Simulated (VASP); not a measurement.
# ErSi2Ru2 (P1) in VASP: single point with PBE

Aim: the single point of ErSi2Ru2 with PBE.

Everything below comes from runs of VASP 6.6.1. Logs are shortened: lines on timing, memory, paths and dates and some standing lists are left out, and cuts for length are marked.

### Step 1. The cell of the first run

The typed cell holds 5 atoms: a = 3.973 Å, b = 4.079 Å, c = 5.694 Å, α = 71.27°, β = 66.41°, γ = 89.94°.

### Step 2. Single point, PBE

File INCAR:

```
  PREC = Accurate
  ENCUT = 600
  EDIFF = 1E-6
  ISMEAR = -1
  SIGMA = 0.1
  LREAL = False
  LASPH = True
  NELM = 200
  ALGO = Normal
  ISIF = 2
  LWAVE = False
  LCHARG = True
  GGA = PE
  LELF = True
  LVHAR = True
  NBANDS = 37
  GGA_COMPAT = False
  LMAXMIX = 6
```

File KPOINTS:

```
Automatic mesh
0
Gamma
  5 5 4
```

File POSCAR:

```
ErSi2Ru2
1.0
    0.0033500000      3.9713680000     -0.1182570000
    4.0780610000      0.0033500000      0.0880060000
    1.9334520000      2.1314800000     -4.9129980000
Si Ru Er
2 2 1
Direct
    0.4347540000      0.2997670000      0.2654690000
    0.5329350000      0.6438310000      0.7676600000
    0.7061990000      0.1682640000      0.5132710000
    0.2192400000      0.7279140000      0.5298020000
    0.0213940000      0.0620550000      0.9703020000
```

Potentials or basis: VASP PAW PBE potentials, release 64 (Si, Ru_pv, Er).

Command:

```
$ cat potpaw_PBE.64/Si/POTCAR potpaw_PBE.64/Ru_pv/POTCAR potpaw_PBE.64/Er/POTCAR > POTCAR
$ mpirun -np 1 vasp_std > vasp.out
```

OUTCAR:

```text
PREC = Accurate
   ENCUT = 600
   EDIFF = 1E-6
   ISMEAR = -1
   LREAL = False
   LASPH = True
   NELM = 200
   ISIF = 2
   GGA = PE

 ion  position               nearest neighbor table
   1  0.435  0.300  0.265-   3 2.04   4 2.27   4 2.59   2 2.59   3 2.63   5 2.67   5 3.12   5 3.38
                             5 3.46
   2  0.533  0.644  0.768-   3 2.09   4 2.13   4 2.48   1 2.59   3 2.71   5 2.73   5 2.78   5 3.28
                             5 3.33
   3  0.706  0.168  0.513-   1 2.04   2 2.09   4 2.59   1 2.63   2 2.71   4 2.73   5 2.82   4 2.99
                             5 3.01   4 3.11   5 3.23
   4  0.219  0.728  0.530-   2 2.13   1 2.27   2 2.48   1 2.59   3 2.59   3 2.73   5 2.89   3 2.99
                             5 3.06   3 3.11   5 3.36   5 3.44
   5  0.021  0.062  0.970-   1 2.67   2 2.73   2 2.78   3 2.82   4 2.89   3 3.01   4 3.06   1 3.12
                             3 3.23   2 3.28   2 3.33   4 3.36   1 3.38   4 3.44   1 3.46

  LATTYP: Found a triclinic cell.
 ALAT       =     5.6437994699
 B/A-ratio  =     0.7227421681
 C/A-ratio  =     0.7039813757
 COS(alpha) =     0.0010217085
 COS(beta)  =     0.3010207505
 COS(gamma) =     0.3994328559

  Lattice vectors:

 A1 = (   2.1479590000,   1.8432380000,   4.8827470000)
 A2 = (   4.0780610000,   0.0033500000,   0.0880060000)
 A3 = (   0.0033500000,   3.9713680000,  -0.1182570000)

Analysis of symmetry for initial positions (statically):
=====================================================================
 Subroutine PRICEL returns:
 Original cell was already a primitive cell.

 Routine SETGRP: Setting up the symmetry group for a
 triclinic supercell.

 Subroutine GETGRP returns: Found  1 space group operations
 (whereof  1 operations were pure point group operations)
 out of a pool of  2 trial point group operations.

The static configuration has the point symmetry C_1 .

Analysis of symmetry for dynamics (positions and initial velocities):
=====================================================================
 Subroutine PRICEL returns:
 Original cell was already a primitive cell.

 Routine SETGRP: Setting up the symmetry group for a
 triclinic supercell.

 Subroutine GETGRP returns: Found  1 space group operations
 (whereof  1 operations were pure point group operations)
 out of a pool of  2 trial point group operations.

The dynamic configuration has the point symmetry C_1 .

 Subroutine INISYM returns: Found  1 space group operations
 (whereof  1 operations are pure point group operations),
 and found     1 'primitive' translations

[... 94 lines left out ...]
   ISPIN  =      1    spin polarized calculation?
   LNONCOLLINEAR =      F non collinear calculations
   LSORBIT =      F    spin-orbit coupling
   LASPH  =      T    aspherical Exc in radial PAW
   ENCUT  =  600.0 eV  44.10 Ry    6.64 a.u.   7.94  8.15 11.37*2*pi/ulx,y,z
   NELM   =    200;   NELMIN=  2; NELMDL= -5     # of ELM steps
   EDIFF  = 0.1E-05   stopping-criterion for ELM
   LREAL  =      F    real-space projection
   EDIFFG = 0.1E-04   stopping-criterion for IOM
   NSW    =      0    number of steps for IOM
   IBRION =     -1    ionic relax: 0-MD 1-quasi-New 2-CG
   NFREE  =      0    steps in history (QN), initial steepest desc. (CG)
   ISIF   =      2    stress and relaxation
   ISYM   =      2    0-nonsym 1-usesym 2-fastsym
   POTIM  = 0.5000    time-step for ionic-motion
   TEBEG  =    0.0;   TEEND  =   0.0 temperature during run
   PSTRESS=    0.0 pullay stress
   NELECT =      58.0000    total number of electrons
   NUPDOWN=      -1.0000    fix difference up-down
   EMIN   =  10.00;   EMAX   =-10.00  energy-range for DOS
   EFERMI =   0.00;   METHOD = LEGACY
   ISMEAR =    -1;   SIGMA  =   0.10  broadening in eV -4-tet -1-fermi 0-gaus
   EFERMI_NEDOS =   21; number of points for ismear=-14 and -15
   IALGO  =     38    algorithm
   IMIX   =      4    mixing-type and parameters
     AMIX     =   0.40;   BMIX     =  1.00
     AMIX_MAG =   1.60;   BMIX_MAG =  1.00
  volume/ion in A,a.u.               =      15.84       106.92
  Fermi-wavevector in a.u.,A,eV,Ry     =   1.475523  2.788334 29.622177  2.177169
  Thomas-Fermi vector in A             =   2.590162
   LORBIT       =      0    0 simple, 1 ext, 2 COOP (PROOUT), +10 PAW based schemes
   GGA     = PE    functional components
   LHFCALC =     F    Hartree Fock is set to
   AEXX    =    0.0000 exact exchange contribution
   IVDW    =     0    specifies the selected vdW correction
   LEPSILON=     F    determine dielectric tensor
   LRPA    =     F    only Hartree local field effects (RPA)
 non-spin polarized calculation
  energy-cutoff  :      600.00
  volume of cell :       79.22
 maximum number of plane-waves:      2667
   NGX = 15   NGY = 17   NGZ = 23

 number of electron      57.9999997 magnetization

 Free energy of the ion-electron system (eV)
  ---------------------------------------------------
  ext. energy  EPLUGINS =         0.00000000
  ---------------------------------------------------
  free energy    TOTEN  =       -34.12351554 eV

  energy without entropy =      -33.54025030  energy(sigma->0) =      -33.83188292

 E-fermi :   8.4379     XC(G=0): -12.1249

 val. band max:        8.4378728984   @ k =   0.0000   0.2000   0.2500
 cond. band min:       8.4399602045   @ k =   0.4000  -0.2000   0.2500
 fundamental gap:      0.0020873060
 Fermi energy:         8.4378955071

 k-point     1 :       0.0000    0.0000    0.0000
  band No.  band energies     occupation
      1     -39.3465      2.00000
      2     -34.1425      2.00000
      3     -34.0371      2.00000
      4     -33.8674      2.00000
      5     -33.6980      2.00000
      6     -33.6583      2.00000
[... 949 lines left out ...]
     36      13.8630      0.00000
     37      14.1735      0.00000

 [... further k-points ...]
[... 5 lines left out ...]
  --------------------------------------------------------------------------------------
  -------------------------------------------------------------------------------------
  Total       10.9646394     16.1145303     11.9379456      1.2949657     -4.6902930      4.6803223
  in kB      221.7637402    325.9221198    241.4492045     26.1911427    -94.8628486     94.6611872
  external PRESSURE =     263.0450215 kB  Pullay stress =       0.0000000 kB

 VOLUME and BASIS-vectors are now :
 -----------------------------------------------------------------------------
  energy-cutoff  :      600.00
  volume of cell :       79.22
      direct lattice vectors                 reciprocal lattice vectors
     0.003350000  3.971368000 -0.118257000    -0.002575753  0.255069577  0.109647023
     4.078061000  0.003350000  0.088006000     0.243122533  0.002678562  0.096840066
     1.933452000  2.131480000 -4.912998000     0.004417027 -0.006091603 -0.204446251

 POSITION                                       TOTAL-FORCE (eV/Angst)
 -----------------------------------------------------------------------------------
      1.73720      2.29341     -1.32928         2.578668     -5.954140      2.602952
      4.11160      3.75489     -3.77787        -3.833553      3.915134     -3.099140
      1.68094      3.89917     -2.59040         5.828519      6.075591     -0.574590
      3.99356      2.00238     -2.56478        -3.181003     -3.370414      1.987423
      2.12917      2.15335     -4.76416        -1.392631     -0.666172     -0.916644
 -----------------------------------------------------------------------------------
    total drift:                               -0.001641      0.000084     -0.000029

  FREE ENERGIE OF THE ION-ELECTRON SYSTEM (eV)
  ---------------------------------------------------
  free  energy   TOTEN  =       -34.1235155401 eV

  energy  without entropy=      -33.5402503002  energy(sigma->0) =      -33.83188292
```

stdout:

```text
POSCAR found type information on POSCAR SiRuEr
 POSCAR found :  3 types and       5 ions
 scaLAPACK will be used
 LDA part: xc-table for (Slater+PW92), standard interpolation
 POSCAR, INCAR and KPOINTS ok, starting setup
 FFT: planning ... GRIDC
 FFT: planning ... GRID_SOFT
 FFT: planning ... GRID
 WAVECAR not read
 entering main loop
```

Run time: 32 min. Hardware: 1 thread of Intel Xeon 8259CL, shared host; peak memory 0.37 GiB.

What came out:

| Property | Result |
| --- | --- |
| Free energy | -34.1235 eV |
| Pressure | 26.3 GPa |
| Largest force | 8.439 eV/Å |
| Band gap on the k mesh | zero (bands 29 and 30 overlap by 0.82 eV) |

Forces on the atoms (eV/Å):
```
Si   2.579 -5.954  2.603
Si  -3.834  3.915 -3.099
Ru   5.829  6.076 -0.575
Ru  -3.181 -3.370  1.987
Er  -1.393 -0.666 -0.917
```

Levels at points of the mesh, in eV from the Fermi level:
```tsv
k point	band 26	band 27	band 28	band 29	band 30	band 31	band 32	band 33	band 34	band 35
(0.00, 0.00, 0.00)	-0.16	-0.15	-0.14	-0.03	0.26	0.93	1.19	1.49	3.08	3.14
(0.00, 0.00, 0.50)	-0.20	-0.18	0.03	0.68	1.13	1.45	1.64	2.94	3.24	3.97
```

Caveat: the stress differs along the axes, from 22 to 33 GPa; spin-orbit coupling is left out, which moves the levels of the heavy elements; semilocal functionals describe open f shells poorly, which spoils levels, moments and volumes; forces of over 1 eV/Å act on the atoms, so gaps and moduli don't describe the material at rest. Spin polarisation is off, so any magnetic state and its effect on volume and gap are missing.
